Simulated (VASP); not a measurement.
A convergence study with VASP on YN (rock salt): one setting is varied, all else stays as given below, so the limit is that of these other settings.

```
YN
1.0
    0.00000     2.44000     2.44000
    2.44000     0.00000     2.44000
    2.44000     2.44000     0.00000
Y N
1 1
Direct
  0.00000   0.00000   0.00000
  0.50000   0.50000   0.50000
```

Calculation: PBE GGA, VASP's PBE PAW potentials (set 64) (plane waves; VASP). The tightest run used: 700 eV cut-off, 14×14×14 Monkhorst-Pack mesh, Gaussian smearing of 0.050 eV, potentials Y_sv N.

Gaps are read on the run's mesh, which can miss a band edge.

```csv
setting,E (eV/atom),pressure (GPa),gap on the mesh (eV),irreducible k-points
2×2×2 mesh,-9.2210,0.81,4.048,2
3×3×3 mesh,-9.0099,4.29,0.528,4
4×4×4 mesh,-9.1163,2.80,1.600,10
```

Question: These are the cheaper rows. Estimate the results at 14×14×14 mesh, and how far the last row shown lies from them.

Answer: 
| quantity | tightest run | last row shown is off by |
|---|---|---|
| E (eV/atom) | -9.1154 | -0.0009 |
| pressure (GPa) | 2.32 | 0.48 |
| gap on the mesh (eV) | 0.365 | 1.235 |

Left out are rungs that failed or repeat a setting and relaxations that didn't move; long series are thinned to 24 rows.

The compound is YN in the rock salt structure. The cell was not relaxed at this level.
